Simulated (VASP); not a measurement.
These are PBE GGA with D3 dispersion (zero damping), VASP's PBE PAW potentials (set 64) (plane waves; VASP 6.6.1) values and carry that method's errors.

A VASP calculation is set up with these files.

INCAR:
```
LMAXMIX = 4   ! l cut-off of mixed one-centre charges
ENCUT = 520
EDIFF = 1E-7   ! SCF stop (eV)
ICHARG = 11
PREC = Accurate
LCHARG = .False.
IVDW = 11   ! D3, zero damping
LASPH = .True.
SIGMA = 0.05
SYSTEM = GaSb
ISMEAR = 0   ! Gaussian
GGA = PE   ! PBE
NELM = 100   ! most electronic steps
LWAVE = .False.
ALGO = Normal
LREAL = .False.   ! projection in real space or not
LORBIT = 11
```

File POSCAR:
```
GaSb
1
    0.0000000000     3.0867915311     3.0867915311
    3.0867915311     0.0000000000     3.0867915311
    3.0867915311     3.0867915311     0.0000000000
Ga Sb
1 1
Direct
  0.0000000000   0.0000000000   0.0000000000
  0.2500000000   0.2500000000   0.2500000000
```

KPOINTS:
```
k-points along high-symmetry lines
15
Line-mode
Reciprocal
  0.000000   0.000000   0.000000 ! GAMMA
 -0.500000  -0.500000   0.000000 ! X

 -0.500000  -0.500000   0.000000 ! X
 -0.375000  -0.375000   0.250000 ! U

 -0.375000  -0.000000   0.375000 ! K
  0.000000   0.000000   0.000000 ! GAMMA

  0.000000   0.000000   0.000000 ! GAMMA
 -0.000000  -0.000000   0.500000 ! L

 -0.000000  -0.000000   0.500000 ! L
 -0.500000  -0.250000   0.250000 ! W

 -0.500000  -0.250000   0.250000 ! W
 -0.500000  -0.500000   0.000000 ! X
```

POTCAR, in this order: Ga_d Sb (PBE.64 set). Program: vasp_std. Read from the step before: CHGCAR.

The resulting files:

### OSZICAR
```
       N       E                     dE             d eps       ncg     rms          rms(c)
DAV:   1     0.780394941044E+02    0.78039E+02   -0.89032E+03  2356   0.169E+03
DAV:   2    -0.132027732084E-01   -0.78053E+02   -0.75492E+02  2515   0.306E+02
DAV:   3    -0.578038742863E+01   -0.57672E+01   -0.56456E+01  2995   0.715E+01
DAV:   4    -0.588395060336E+01   -0.10356E+00   -0.10328E+00  2748   0.106E+01
DAV:   5    -0.588673473440E+01   -0.27841E-02   -0.27839E-02  2950   0.154E+00
DAV:   6    -0.588687880967E+01   -0.14408E-03   -0.14407E-03  3283   0.302E-01
DAV:   7    -0.588687966706E+01   -0.85739E-06   -0.85801E-06  3018   0.240E-02
DAV:   8    -0.588687967819E+01   -0.11125E-07   -0.10492E-07  2254   0.302E-03
   1 F= -.63278450E+01 E0= -.63263534E+01  d E =-.298317E-02
```

### OUTCAR
```
 val. band max:        4.5955436347   @ k =   0.0000   0.0000   0.0000

 cond. band min:       4.9444237343   @ k =   0.0000   0.0000   0.5000



 k-point     1 :       0.0000    0.0000    0.0000
  band No.  band energies     occupation
      1     -10.3858      2.00000
      2     -10.3858      2.00000
      3     -10.3858      2.00000
      4     -10.3401      2.00000
      5     -10.3401      2.00000
      6      -6.6953      2.00000
      7       4.4412      2.00000
      8       4.5955      1.43198
      9       4.5955      1.43196
     10       4.5955      1.43196
     11       7.3796      0.00000
     12       7.3796      0.00000
     13       7.3796      0.00000

 k-point     2 :      -0.0357   -0.0357    0.0000
  band No.  band energies     occupation
      1     -10.3864      2.00000
      2     -10.3856      2.00000
      3     -10.3856      2.00000
      4     -10.3402      2.00000
      5     -10.3401      2.00000
      6      -6.6783      2.00000
      7       3.9338      2.00000
      8       4.5254      1.98940
      9       4.5254      1.98940
     10       5.0903      0.00000
     11       7.3250      0.00000
     12       7.4717      0.00000
     13       7.4717      0.00000

 k-point     3 :      -0.0714   -0.0714    0.0000
  band No.  band energies     occupation
      1     -10.3881      2.00000
      2     -10.3848      2.00000
      3     -10.3848      2.00000
      4     -10.3405      2.00000
      5     -10.3400      2.00000
      6      -6.6274      2.00000
      7       3.3546      2.00000
      8       4.3395      2.00000
      9       4.3396      2.00000
     10       5.6202      0.00000
     11       7.1911      0.00000
     12       7.7233      0.00000
     13       7.7233      0.00000

 k-point     4 :      -0.1071   -0.1071    0.0000
  band No.  band energies     occupation
      1     -10.3908      2.00000
      2     -10.3835      2.00000
      3     -10.3835      2.00000
      4     -10.3410      2.00000
...
```

The density is held fixed in this step, so its total energy and stress have no physical meaning. Unless said otherwise, spin-orbit coupling is left out, though it shifts the bands of the heavy elements here.

The compound is GaSb in the zinc blende structure. It was relaxed first. The two band edges printed in OUTCAR don't bound a real gap: 18 electrons fill nine bands, and the ninth and tenth touch at Γ (4.5955 eV), so the gap is zero at this level. The s-like conduction state has dropped below the p-like triplet there (4.4412 eV), a failure of PBE, since real GaSb is a semiconductor.
